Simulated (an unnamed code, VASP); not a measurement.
# Ti3Si5O16 (amorphous 62SiO2-38TiO2 (mol %)): VASP beside the unnamed code, part 2 of 2

Aim: how closely do two programs agree when they are given the same cell, functional and k mesh? Of the first pair: The structure shown is the start of the unnamed-code relaxation below; VASP solves that cell, so the two are compared at the walk's first step.

VASP 6.6.1 and the unnamed code.

So far. Step 3 (VASP: single point, PBE, start cell, pair 1): The run ends at a pressure of 5.18 GPa, with forces up to 2.6 eV/Å.

**6. VASP: single point, PBE, relaxed cell, pair 2**

Level of this step: PBE, no spin polarisation; plane waves and PAW (Si, Ti_sv, O) (VASP).

The same cell, functional, mesh and smearing now go to VASP, with its own data sets.

INCAR

```
SYSTEM = Ti3Si5O16
PREC = Accurate
ENCUT = 600
EDIFF = 1E-06
NELM = 120
ISMEAR = -1
SIGMA = 0.025
LREAL = Auto
ALGO = Normal
GGA = PE
NBANDS = 376
LASPH = .TRUE.
LORBIT = 11
LWAVE = .FALSE.
LCHARG = .FALSE.
ISIF = 2
GGA_COMPAT = .FALSE.
EFERMI = MIDGAP
NCORE = 2
```

POSCAR

```
Ti3Si5O16
1.0
   11.4489800000      0.1235320000     -0.0548930000
    0.1235320000     10.7888930000      0.2424480000
   -0.0548930000      0.2424480000     10.9176260000
Si Ti O
20 12 64
Direct
    0.5615700000      0.9434000000      0.1806200000
    0.3677900000      0.3473300000      0.8219000000
    0.7968900000      0.5595700000      0.6983700000
    0.8170200000      0.2404800000      0.3349900000
    0.0633300000      0.1698400000      0.9612200000
    0.1968200000      0.0364600000      0.2878500000
    0.4035300000      0.6894200000      0.9313900000
    0.7028400000      0.0085200000      0.4216900000
    0.1425700000      0.4316100000      0.9605600000
    0.7631000000      0.4524700000      0.1400500000
    0.9341300000      0.9242900000      0.5598200000
    0.8574300000      0.8537100000      0.0411100000
    0.9577100000      0.0709200000      0.1886200000
    0.5137400000      0.9324000000      0.9052000000
    0.3672700000      0.5581200000      0.3671600000
    0.6715700000      0.7067100000      0.2180400000
    0.5349700000      0.0433100000      0.6385300000
    0.9861000000      0.6762700000      0.8675000000
    0.2807000000      0.0781800000      0.8669800000
    0.5867200000      0.2614100000      0.4825900000
    0.2031500000      0.7123400000      0.7041000000
    0.5125000000      0.4580100000      0.1128000000
    0.2185300000      0.3620900000      0.5576600000
    0.2370200000      0.7637100000      0.1771500000
    0.4091400000      0.1926800000      0.2435600000
    0.0077700000      0.2083700000      0.5657300000
    0.0078000000      0.6151000000      0.5109200000
    0.6667300000      0.3320900000      0.8656200000
    0.0360300000      0.5444200000      0.1921100000
    0.6207400000      0.5748100000      0.4884300000
[... 60 atom lines left out ...]
    0.6323000000      0.4014700000      0.4877800000
    0.3609600000      0.1992100000      0.8470100000
    0.2845300000      0.4494400000      0.4203200000
    0.4446500000      0.5080900000      0.2498900000
    0.2034300000      0.0506000000      0.7484600000
    0.2790200000      0.4197700000      0.9166200000
```

KPOINTS

```
Automatic mesh
0
Gamma
1 1 1
0 0 0
```

The projector-augmented-wave data sets are Si, Ti_sv and O (PBE family, release 64).

Started as:

```sh
$ mpirun -np 8 vasp_gam
```

The log of the run:

```text
[... set-up lines as in an earlier step ...]
 entering main loop
       N       E                     dE             d eps       ncg     rms          rms(c)
DAV:   1     0.929973887650E+04    0.92997E+04   -0.37314E+05   760   0.194E+03
DAV:   2     0.763717363772E+03   -0.85360E+04   -0.79265E+04   824   0.527E+02
DAV:   3    -0.818733999352E+03   -0.15825E+04   -0.15382E+04   816   0.228E+02
DAV:   4    -0.942552434343E+03   -0.12382E+03   -0.12326E+03  1056   0.675E+01
[...]
DAV:  19    -0.786488374630E+03    0.34397E-05   -0.71682E-05  1032   0.226E-02    0.107E-02
DAV:  20    -0.786488375175E+03   -0.54516E-06   -0.21171E-05   920   0.107E-02    0.701E-03
DAV:  21    -0.786488375068E+03    0.10685E-06   -0.18683E-06   512   0.400E-03
   1 F= -.78648838E+03 E0= -.78648838E+03  d E =0.000000E+00
```

Parts of OUTCAR (step 6):

```text
  Total        1.1717426      0.4955675      0.6983899      0.3446167      0.0074469     -0.0662892
  in kB        1.3930057      0.5891467      0.8302686      0.4096916      0.0088532     -0.0788068
  external PRESSURE =       0.9374737 kB  Pullay stress =       0.0000000 kB

 POSITION                                       TOTAL-FORCE (eV/Angst)
 -----------------------------------------------------------------------------------
      6.53603     10.29140      2.16984         0.024665      0.001159     -0.005500
      4.20861      3.99201      9.03722         0.015780      0.025993      0.005915
      9.15437      6.30490      7.71647        -0.006894     -0.003435      0.029140
      9.36536      2.77666      3.67075        -0.073684      0.020122     -0.009075
      0.69328      2.07325     10.53194        -0.015449      0.017364     -0.009859
      2.24209      0.48747      3.14067        -0.009302      0.001575     -0.005950
      4.65405      7.71374     10.31357         0.028313     -0.019280      0.001508
      8.02471      0.28098      4.56734         0.006499     -0.001684     -0.044935
[...]
3.73599      7.98824      0.60090         0.019736     -0.008758     -0.030729
      0.87677      8.43300      8.75195        -0.018130      0.040332     -0.005019
     10.23458      2.20700      7.29276        -0.085290     -0.008871      0.066628
      2.63152     10.08898      2.28207        -0.005325      0.040392     -0.002980
      7.10753     10.71997      6.00091        -0.021148      0.016650      0.023453
[...]
-----------------------------------------------------------------------------------
    total drift:                               -0.005048     -0.022229      0.012524

  FREE ENERGIE OF THE ION-ELECTRON SYSTEM (eV)
  ---------------------------------------------------
  free  energy   TOTEN  =      -786.4883750680 eV

  energy  without entropy=     -786.4883750680  energy(sigma->0) =     -786.48837507

[... 3 further parts left out ...]
[key lines of the parts left out:]
E-fermi :   2.6153
```

The run ends at a pressure of 0.09 GPa, with forces up to 0.13 eV/Å.

**7. Differences**

What differs besides the data sets and the points named for the pairs above, as far as they apply: the cutoff is 420 eV in the unnamed code and 600 eV in VASP (PREC = Accurate, projectors in real space). Total energies have different zeros and are not compared.

The two programs side by side:

| quantity | unnamed code | VASP | difference |
| --- | --- | --- | --- |
| pressure (GPa) | 0.01 | 0.09 | -0.09 |
| gap on the k mesh (eV) | 2.847 | 2.816 | +0.031 |

Forces on 7 of the 96 atoms, those with the largest forces and the largest differences (eV/Å; atoms numbered as in POSCAR):

```csv
atom,"unnamed code x, y, z","VASP x, y, z"
Ti22,"0.002, -0.002, -0.003","0.090, -0.013, -0.016"
Ti23,"-0.011, 0.004, 0.000","0.057, 0.073, -0.045"
Ti26,"-0.005, 0.014, 0.007","0.091, -0.004, -0.067"
Ti28,"0.001, 0.006, -0.002","-0.046, 0.061, 0.048"
O38,"0.011, 0.004, -0.008","-0.085, -0.009, 0.067"
O43,"0.007, -0.006, 0.004","0.040, -0.101, -0.007"
O53,"-0.006, 0.016, 0.002","-0.088, 0.079, 0.045"
```

The forces differ by 29 meV/Å r.m.s., where the r.m.s. force is 0.007 eV/Å in the unnamed code and 0.029 eV/Å in VASP: the atoms lie near their places of rest in the unnamed code, so a percentage would say little (all taken over all components). A gap on the mesh is an upper bound, since the band edges may lie between its points.

**8. What came out**

| Item | Value |
| --- | --- |
| r.m.s. force difference (single point, PBE, start cell, pair 1) | 3.5 % of the r.m.s. force |
| r.m.s. force difference (single point, PBE, relaxed cell, pair 2) | 29 meV/Å |

What this shows: The r.m.s. force difference is 29 meV/Å (single point, PBE, relaxed cell, pair 2), beyond the 12 meV/Å picked in this series as the mark of a large difference. What causes the difference of the single point, PBE, start cell, pair 1 pair stays open here. What causes the difference of the single point, PBE, relaxed cell, pair 2 pair stays open here. Such differences can come from data sets, numerical settings and the points named under the comparisons, not from the functional's error against experiment.

[Lines on the potential files, build, host, timing and source positions are cut from VASP's logs without a mark.]

[Logs are printed without paths, hosts, clocks, repeated set-up lines and the standing remarks that a program may print on its own settings, such as how far it seeks lower states.]

[Hosts, paths, dates, database ids (printed as entryN), source tags and the programs' standing remarks are cut or masked in the printed files.]

[VASP runs that did not converge can be left out without a line of their own.]
